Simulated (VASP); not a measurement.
# Co2Si: magnetic orders

Wanted: the lowest of several collinear orders of Co2Si. The start is a cell from a database of measured crystal structures.

Method: PBE, spin-polarised from a ferromagnetic start; plane waves and PAW (Co, Si), in the first sound run; inputs show where later runs differ, in VASP 6.6.1.

### 1. The structure

The structure is orthorhombic, space group Pnma (No. 62). The conventional cell has a = 4.918 Å, b = 3.738 Å, c = 7.109 Å, α = 90.00°, β = 90.00°, γ = 90.00°. Nearest to Co lie 5 Si at 2.32 to 2.62 Å and 5 Co at 2.54 to 2.65 Å. Nearest to Co lie 5 Si at 2.34 to 2.57 Å and 5 Co at 2.50 to 2.59 Å. Nearest to Si lie 10 Co at 2.32 to 2.62 Å. Farther neighbours are not listed.

As a file:

```cif
data_structure
_symmetry_space_group_name_H-M 'P 1'
_symmetry_Int_Tables_number 1
_cell_length_a 4.9180
_cell_length_b 3.7380
_cell_length_c 7.1090
_cell_angle_alpha 90.000
_cell_angle_beta 90.000
_cell_angle_gamma 90.000
_cell_volume 130.69
loop_
_atom_site_label
_atom_site_type_symbol
_atom_site_fract_x
_atom_site_fract_y
_atom_site_fract_z
_atom_site_occupancy
Co1 Co 0.32600 0.75000 0.93800 1
Co2 Co 0.67400 0.25000 0.06200 1
Co3 Co 0.17400 0.25000 0.43800 1
Co4 Co 0.82600 0.75000 0.56200 1
Co5 Co 0.46200 0.75000 0.28200 1
Co6 Co 0.53800 0.25000 0.71800 1
Co7 Co 0.03800 0.25000 0.78200 1
Co8 Co 0.96200 0.75000 0.21800 1
Si9 Si 0.79800 0.75000 0.88900 1
Si10 Si 0.20200 0.25000 0.11100 1
Si11 Si 0.70200 0.25000 0.38900 1
Si12 Si 0.29800 0.75000 0.61100 1
```

### 2. Relax in the ferromagnetic state

All later runs share one geometry, relaxed here from a start with parallel moments; where they turned over, the text says so.

Input file INCAR:

```
SYSTEM = Co2Si
PREC = Normal
ENCUT = 350
EDIFF = 1E-05
NELM = 120
ISMEAR = 1
SIGMA = 0.1
LREAL = .FALSE.
ALGO = Normal
GGA = PE
NBANDS = 72
ISPIN = 2
MAGMOM = 2 2 2 2 2 2 2 2 0 0 0 0
LASPH = .TRUE.
LMAXMIX = 4
LORBIT = 11
LWAVE = .FALSE.
LCHARG = .FALSE.
IBRION = 2
NSW = 30
ISIF = 3
EDIFFG = -0.02
POTIM = 0.4
```

Input file POSCAR:

```
Co2Si
1.0
    4.9180000000      0.0000000000      0.0000000000
    0.0000000000      3.7380000000      0.0000000000
    0.0000000000      0.0000000000      7.1090000000
Co Si
8 4
Direct
    0.3260000000      0.7500000000      0.9380000000
    0.6740000000      0.2500000000      0.0620000000
    0.1740000000      0.2500000000      0.4380000000
    0.8260000000      0.7500000000      0.5620000000
    0.4620000000      0.7500000000      0.2820000000
    0.5380000000      0.2500000000      0.7180000000
    0.0380000000      0.2500000000      0.7820000000
    0.9620000000      0.7500000000      0.2180000000
    0.7980000000      0.7500000000      0.8890000000
    0.2020000000      0.2500000000      0.1110000000
    0.7020000000      0.2500000000      0.3890000000
    0.2980000000      0.7500000000      0.6110000000
```

Input file KPOINTS:

```
Automatic mesh
0
Gamma
4 5 3
0 0 0
```

Potentials, in the order of the species: Co and Si (PBE family, release 64).

Command:

```sh
> mpirun -np 1 vasp_std
```

Output:

```text
[banner, memory and clock lines left out]
running    1 mpi-ranks, on    1 nodes
 distrk:  each k-point on    1 cores,    1 groups
 distr:  one band on    1 cores,    1 groups

 POSCAR found type information on POSCAR CoSi
 POSCAR found :  2 types and      12 ions
 LDA part: xc-table for (Slater+PW92), standard interpolation
 POSCAR, INCAR and KPOINTS ok, starting setup
 FFT: planning ... GRIDC
 FFT: planning ... GRID_SOFT
 FFT: planning ... GRID
 WAVECAR not read
 entering main loop
       N       E                     dE             d eps       ncg     rms          rms(c)
DAV:   1     0.570465533356E+03    0.57047E+03   -0.26885E+04  5184   0.112E+03
DAV:   2    -0.357043012163E+02   -0.60617E+03   -0.55963E+03  5192   0.290E+02
DAV:   3    -0.918231019591E+02   -0.56119E+02   -0.49398E+02  5592   0.106E+02
DAV:   4    -0.937412856489E+02   -0.19182E+01   -0.19005E+01  5968   0.209E+01
DAV:   5    -0.938002283622E+02   -0.58943E-01   -0.58919E-01  6416   0.296E+00    0.368E+01
DAV:   6    -0.964873677091E+02   -0.26871E+01   -0.10142E+02  6288   0.106E+02    0.327E+01
DAV:   7    -0.854401503005E+02    0.11047E+02   -0.46431E+01  6064   0.877E+01    0.233E+01
DAV:   8    -0.859878404525E+02   -0.54769E+00   -0.16069E+01  6536   0.693E+01    0.212E+01
DAV:   9    -0.834215672886E+02    0.25663E+01   -0.35976E+00  6768   0.326E+01    0.452E+00
DAV:  10    -0.834089979855E+02    0.12569E-01   -0.74412E-01  6192   0.591E+00    0.223E+00
DAV:  11    -0.834040877806E+02    0.49102E-02   -0.74406E-02  6776   0.212E+00    0.103E+00
DAV:  12    -0.834043762037E+02   -0.28842E-03   -0.12203E-02  7064   0.857E-01    0.332E-01
DAV:  13    -0.834043456072E+02    0.30596E-04   -0.20269E-03  5968   0.306E-01    0.177E-01
DAV:  14    -0.834043450259E+02    0.58137E-06   -0.18415E-04  6952   0.101E-01    0.999E-02
DAV:  15    -0.834043575606E+02   -0.12535E-04   -0.64132E-05  5392   0.718E-02    0.372E-02
DAV:  16    -0.834043622028E+02   -0.46422E-05   -0.21850E-05  3816   0.407E-02
   1 F= -.83404362E+02 E0= -.83406699E+02  d E =-.834044E+02  mag=     2.9123
 curvature:   0.00 expect dE= 0.000E+00 dE for cont linesearch  0.000E+00
 trial: gam= 0.00000 g(F)=  0.125E-01 g(S)=  0.223E+00 ort = 0.000E+00 (trialstep = 0.100E+01)
 search vector abs. value=  0.235E+00
 bond charge predicted
       N       E                     dE             d eps       ncg     rms          rms(c)
DAV:   1    -0.858156781283E+02   -0.24113E+01   -0.24749E+01  5760   0.420E+01    0.133E+01
DAV:   2    -0.857156664300E+02    0.10001E+00   -0.16308E+01  5952   0.445E+01    0.105E+01
DAV:   3    -0.837625350599E+02    0.19531E+01   -0.60789E+00  5976   0.305E+01    0.713E+00
DAV:   4    -0.835445451500E+02    0.21799E+00   -0.13085E+00  6488   0.173E+01    0.298E+00
DAV:   5    -0.834506469466E+02    0.93898E-01   -0.11849E-01  7536   0.422E+00    0.116E+00
DAV:   6    -0.834350414322E+02    0.15606E-01   -0.16427E-02  6904   0.112E+00    0.540E-01
DAV:   7    -0.834334477947E+02    0.15936E-02   -0.32540E-03  7616   0.406E-01    0.181E-01
DAV:   8    -0.834333772159E+02    0.70579E-04   -0.81938E-04  5648   0.194E-01    0.458E-02
DAV:   9    -0.834333805366E+02   -0.33207E-05   -0.40434E-05  5672   0.510E-02
   2 F= -.83433381E+02 E0= -.83435985E+02  d E =-.290183E-01  mag=     2.6886
[... from here on, the cycles between the ionic steps are left out ...]
   3 F= -.83471144E+02 E0= -.83473784E+02  d E =-.667821E-01  mag=     2.7831
   4 F= -.83470567E+02 E0= -.83473198E+02  d E =-.662048E-01  mag=     2.7920
   5 F= -.83470900E+02 E0= -.83473536E+02  d E =-.665381E-01  mag=     2.7882
   6 F= -.83471068E+02 E0= -.83473707E+02  d E =-.667063E-01  mag=     2.7850
   7 F= -.83475915E+02 E0= -.83478624E+02  d E =-.484652E-02  mag=     2.7754
   8 F= -.83478774E+02 E0= -.83481581E+02  d E =-.770538E-02  mag=     2.7603
   9 F= -.83482064E+02 E0= -.83484850E+02  d E =-.329011E-02  mag=     2.7432
  10 F= -.83483256E+02 E0= -.83486006E+02  d E =-.448250E-02  mag=     2.7235
  11 F= -.83484169E+02 E0= -.83486848E+02  d E =-.912266E-03  mag=     2.7359
  12 F= -.83484401E+02 E0= -.83487103E+02  d E =-.114438E-02  mag=     2.7322
  13 F= -.83484398E+02 E0= -.83487103E+02  d E =-.114125E-02  mag=     2.7316
  14 F= -.83484800E+02 E0= -.83487463E+02  d E =-.402754E-03  mag=     2.7314
 trial-energy change:   -0.000403  1 .order   -0.000428   -0.000576   -0.000280
 step:   2.1246(harm=  2.1246)  dis= 0.00422  next Energy=   -83.484957 (dE=-0.560E-03)
 bond charge predicted
       N       E                     dE             d eps       ncg     rms          rms(c)
DAV:   1    -0.834847978616E+02    0.36185E-05   -0.89840E-02  5376   0.953E-01    0.714E-02
DAV:   2    -0.834849406741E+02   -0.14281E-03   -0.16641E-03  7680   0.232E-01    0.425E-02
DAV:   3    -0.834849502687E+02   -0.95946E-05   -0.11237E-04  5720   0.153E-01    0.607E-02
DAV:   4    -0.834849316181E+02    0.18651E-04   -0.67604E-05  5392   0.152E-01    0.337E-02
DAV:   5    -0.834849193868E+02    0.12231E-04   -0.15498E-05  2992   0.579E-02    0.102E-02
DAV:   6    -0.834849183015E+02    0.10853E-05   -0.10993E-05  2744   0.227E-02
  15 F= -.83484918E+02 E0= -.83487541E+02  d E =-.520694E-03  mag=     2.7313
 curvature:  -1.58 expect dE=-0.150E-03 dE for cont linesearch -0.986E-07
 trial: gam= 0.18101 g(F)=  0.839E-04 g(S)=  0.108E-04 ort = 0.699E-05 (trialstep = 0.130E+01)
 search vector abs. value=  0.123E-03
 reached required accuracy - stopping structural energy minimisation
```

The job ended after 13 min (1 MPI rank of AMD EPYC 9R45, shared host; peak memory 0.22 GiB).

Lines that name or quote the potential files are left out of all logs, and their timing lines are given in words.

OUTCAR, selected parts (step 2):

```text
ion  position               nearest neighbor table
   1  0.326  0.750  0.938-  10 2.32  10 2.32  12 2.33   9 2.35   5 2.54   7 2.59   7 2.59   9 2.62
                             6 2.65   6 2.65   8 2.68   2 2.68   2 2.68
   2  0.674  0.250  0.062-   9 2.32   9 2.32  11 2.33  10 2.35   6 2.54   8 2.59   8 2.59  10 2.62
                             5 2.65   5 2.65   7 2.68   1 2.68   1 2.68
   3  0.174  0.250  0.438-  12 2.32  12 2.32  10 2.33  11 2.35   7 2.54   5 2.59   5 2.59  11 2.62
                             8 2.65   8 2.65   6 2.68   4 2.68   4 2.68
   4  0.826  0.750  0.562-  11 2.32  11 2.32   9 2.33  12 2.35   8 2.54   6 2.59   6 2.59  12 2.62
                             7 2.65   7 2.65   5 2.68   3 2.68   3 2.68
   5  0.462  0.750  0.282-  11 2.34  11 2.34  12 2.47   8 2.50   8 2.50   1 2.54  10 2.57  10 2.57
                             3 2.59   3 2.59   2 2.65   2 2.65   4 2.68
   6  0.538  0.250  0.718-  12 2.34  12 2.34  11 2.47   7 2.50   7 2.50   2 2.54   9 2.57   9 2.57
                             4 2.59   4 2.59   1 2.65   1 2.65   3 2.68
   7  0.038  0.250  0.782-   9 2.34   9 2.34  10 2.47   6 2.50   6 2.50   3 2.54  12 2.57  12 2.57
                             1 2.59   1 2.59   4 2.65   4 2.65   2 2.68
   8  0.962  0.750  0.218-  10 2.34  10 2.34   9 2.47   5 2.50   5 2.50   4 2.54  11 2.57  11 2.57
                             2 2.59   2 2.59   3 2.65   3 2.65   1 2.68
   9  0.798  0.750  0.889-   2 2.32   2 2.32   4 2.33   7 2.34   7 2.34   1 2.35   8 2.47   6 2.57
                             6 2.57   1 2.62
  10  0.202  0.250  0.111-   1 2.32   1 2.32   3 2.33   8 2.34   8 2.34   2 2.35   7 2.47   5 2.57
                             5 2.57   2 2.62
  11  0.702  0.250  0.389-   4 2.32   4 2.32   2 2.33   5 2.34   5 2.34   3 2.35   6 2.47   8 2.57
                             8 2.57   3 2.62
  12  0.298  0.750  0.611-   3 2.32   3 2.32   1 2.33   6 2.34   6 2.34   4 2.35   5 2.47   7 2.57
                             7 2.57   4 2.62

  LATTYP: Found a simple orthorhombic cell.
 ALAT       =     3.7380000000
 B/A-ratio  =     1.3156768325
 C/A-ratio  =     1.9018191546

 Subroutine GETGRP returns: Found  8 space group operations
 (whereof  2 operations were pure point group operations)

The static configuration has the point symmetry S_2 .
 The point group associated with its full space group is D_2h.

 Found     18 irreducible k-points:

   k-points           NKPTS =     18   k-points in BZ     NKDIM =     18   number of bands    NBANDS=     72

   dimension x,y,z NGX =    24 NGY =   18 NGZ =   36
   dimension x,y,z NGXF=    48 NGYF=   36 NGZF=   72

   ENCUT  =  350.0 eV  25.72 Ry    5.07 a.u.   7.50  5.70 10.84*2*pi/ulx,y,z

   NELECT =      88.0000    total number of electrons

 k-points in reciprocal lattice and weights: Automatic mesh
   0.00000000  0.00000000  0.00000000       0.017
   0.25000000  0.00000000  0.00000000       0.033
   0.50000000  0.00000000  0.00000000       0.017
   0.00000000  0.20000000  0.00000000       0.033
   0.25000000  0.20000000  0.00000000       0.067
   0.50000000  0.20000000  0.00000000       0.033
   0.00000000  0.40000000  0.00000000       0.033
   0.25000000  0.40000000  0.00000000       0.067
   0.50000000  0.40000000  0.00000000       0.033
[...]
0.25000000  0.40000000  0.33333333       0.133
   0.50000000  0.40000000  0.33333333       0.067

 average (electrostatic) potential at core
       1 -76.7058       2 -76.7058       3 -76.7058       4 -76.7058       5 -76.7280
       6 -76.7280       7 -76.7280       8 -76.7280       9 -77.6546      10 -77.6546
      11 -77.6546      12 -77.6546

 E-fermi :  11.5956

 spin component 1
 k-point     1 :       0.0000    0.0000    0.0000
  band No.  band energies     occupation
    ...
     42      11.1255      1.00000
     43      11.2770      1.00003
     44      11.3415      1.00096
     45      11.4289      1.02000
     46      11.4616      1.03371
     47      11.9022     -0.00006
     48      12.2904     -0.00000
     49      13.1728     -0.00000
     50      13.5533     -0.00000
     51      14.0378      0.00000
    ...

 k-point     2 :       0.2500    0.0000    0.0000
  band No.  band energies     occupation
    ...
     42      11.1879      1.00000
     43      11.3099      1.00020
     44      11.3172      1.00030
     45      11.4575      1.03242
     46      11.5315      0.93750
     47      12.2289     -0.00000
     48      13.1921     -0.00000
     49      14.3273      0.00000
     50      14.3768      0.00000
     51      14.6456      0.00000
    ...

 k-point     3 :       0.5000    0.0000    0.0000
  band No.  band energies     occupation
    ...
     42      11.2159      1.00000
     43      11.2500      1.00001
     44      11.2500      1.00001
     45      11.4455      1.02760
     46      11.4455      1.02760
     47      13.7010      0.00000
     48      13.7010      0.00000
     49      14.3924      0.00000
     50      14.3924      0.00000
     51      15.4005      0.00000
    ...

 k-point     4 :       0.0000    0.2000    0.0000
  band No.  band energies     occupation
    ...
     41      10.9124      1.00000
     42      11.1738      1.00000
     43      11.1842      1.00000
     44      11.3746      1.00383
     45      11.4624      1.03392
     46      11.8244     -0.00283
     47      11.8534     -0.00081
     48      12.5119     -0.00000
     49      12.7381     -0.00000
     50      13.0319     -0.00000
    ...

 k-point     5 :       0.2500    0.2000    0.0000
  band No.  band energies     occupation
    ...
     42      11.1476      1.00000
     43      11.2321      1.00000
     44      11.3590      1.00206
     45      11.4301      1.02055
     46      11.5387      0.90556
     47      11.8651     -0.00046
     48      12.7580     -0.00000
     49      13.1832     -0.00000
     50      13.4542     -0.00000
     51      13.7970      0.00000
    ...

 k-point     6 :       0.5000    0.2000    0.0000
  band No.  band energies     occupation
    ...
     42      11.1168      1.00000
     43      11.1970      1.00000
     44      11.1970      1.00000
     45      11.4551      1.03158
     46      11.4551      1.03158
     47      12.5054     -0.00000
     48      12.5054     -0.00000
     49      13.7878      0.00000
     50      13.7878      0.00000
     51      14.0376      0.00000
    ...

  Total        0.0533556      0.0050998     -0.0219777      0.0000000      0.0000000      0.0000000
  in kB        0.6717287      0.0642050     -0.2766914      0.0000000      0.0000000      0.0000000
  external PRESSURE =       0.1530808 kB  Pullay stress =       0.0000000 kB

  energy-cutoff  :      350.00
  volume of cell :      127.26
      direct lattice vectors                 reciprocal lattice vectors
     4.876354084 -0.000000000  0.000000000     0.205071244  0.000000000  0.000000000
    -0.000000000  3.712277363  0.000000000     0.000000000  0.269376424  0.000000000
     0.000000000  0.000000000  7.030098504     0.000000000  0.000000000  0.142245518

 POSITION                                       TOTAL-FORCE (eV/Angst)
 -----------------------------------------------------------------------------------
      1.58989      2.78421      6.57777        -0.012513      0.000000      0.006090
      3.28647      0.92807      0.45232         0.012513     -0.000000     -0.006090
      0.84829      0.92807      3.06273         0.012513     -0.000000      0.006090
      4.02806      2.78421      3.96737        -0.012513      0.000000     -0.006090
      2.26409      2.78421      1.98227         0.008540     -0.000000      0.007174
      2.61226      0.92807      5.04783        -0.008540      0.000000     -0.007174
      0.17408      0.92807      5.49732        -0.008540      0.000000      0.007174
      4.70227      2.78421      1.53278         0.008540     -0.000000     -0.007174
      3.88600      2.78421      6.28805         0.015007     -0.000000      0.000390
      0.99035      0.92807      0.74205        -0.015007      0.000000     -0.000390
      3.42853      0.92807      2.77300        -0.015007      0.000000      0.000390
      1.44782      2.78421      4.25710         0.015007     -0.000000     -0.000390
 -----------------------------------------------------------------------------------
    total drift:                                0.000000      0.000000      0.000000

  FREE ENERGIE OF THE ION-ELECTRON SYSTEM (eV)
  ---------------------------------------------------
  free  energy   TOTEN  =       -83.4849183015 eV

  energy  without entropy=      -83.4927863863  energy(sigma->0) =      -83.48754100

 reached required accuracy - stopping structural energy minimisation

 total charge
# of ion       s       p       d       tot
------------------------------------------
    1        0.459   0.592   7.493   8.545
    2        0.459   0.592   7.493   8.545
    3        0.459   0.592   7.493   8.545
    4        0.459   0.592   7.493   8.545
    5        0.439   0.564   7.438   8.441
    6        0.439   0.564   7.438   8.441
    7        0.439   0.564   7.438   8.441
    8        0.439   0.564   7.438   8.441
    9        0.731   0.910   0.000   1.642
   10        0.731   0.910   0.000   1.642
   11        0.731   0.910   0.000   1.642
   12        0.731   0.910   0.000   1.642
--------------------------------------------------
tot          6.519   8.266  59.725  74.511

 magnetization (x)
# of ion       s       p       d       tot
------------------------------------------
    1       -0.004  -0.012   0.288   0.272
    2       -0.004  -0.012   0.288   0.272
    3       -0.004  -0.012   0.288   0.272
    4       -0.004  -0.012   0.288   0.272
    5       -0.001  -0.008   0.477   0.468
    6       -0.001  -0.008   0.477   0.468
    7       -0.001  -0.008   0.477   0.468
    8       -0.001  -0.008   0.477   0.468
    9       -0.004  -0.017   0.000  -0.020
   10       -0.004  -0.017   0.000  -0.020
   11       -0.004  -0.017   0.000  -0.020
   12       -0.004  -0.017   0.000  -0.020
--------------------------------------------------
tot         -0.032  -0.145   3.059   2.882

[... 6 further parts left out ...]
```

CONTCAR:

```
Co2Si
   1.00000000000000
     4.8763540835606438   -0.0000000000000000    0.0000000000000000
    -0.0000000000000000    3.7122773625294667    0.0000000000000000
     0.0000000000000000    0.0000000000000000    7.0300985044918667
  Co              Si
     8     4
Direct
     0.3260400054844060    0.7500000000000000    0.9356589036248143
     0.6739599945155942    0.2500000000000000    0.0643410963751860
     0.1739599945155940    0.2500000000000000    0.4356589036248139
     0.8260400054844058    0.7500000000000000    0.5643410963751857
     0.4643004775403142    0.7500000000000000    0.2819690204763017
     0.5356995224596859    0.2500000000000000    0.7180309795236985
     0.0356995224596858    0.2500000000000000    0.7819690204763015
     0.9643004775403141    0.7500000000000000    0.2180309795236983
     0.7969070657949334    0.7500000000000000    0.8944470756745098
     0.2030929342050666    0.2500000000000000    0.1055529243254904
     0.7030929342050666    0.2500000000000000    0.3944470756745096
     0.2969070657949334    0.7500000000000000    0.6055529243254902
```

The magnetic state follows from one typed start and may not be the lowest. The k-mesh is coarse for a metal. The run keeps the 8 symmetry operations of its start, so it cannot find a distortion of lower symmetry.

(Continued in part 2 of 4.)

[Lines on the potential files, build, host, timing and source positions are cut from VASP's logs without a mark.]

[Logs are printed without paths, hosts, clocks, repeated set-up lines and the standing remarks that a program may print on its own settings, such as how far it seeks lower states.]

[Hosts, paths, dates, database ids (printed as entryN), source tags and the programs' standing remarks are cut or masked in the printed files.]

[In band tables of VASP the shares of atoms and orbitals are scaled to a sum of 1 inside the atoms' spheres.]

[Runs that stopped without an error message from VASP are left out.]
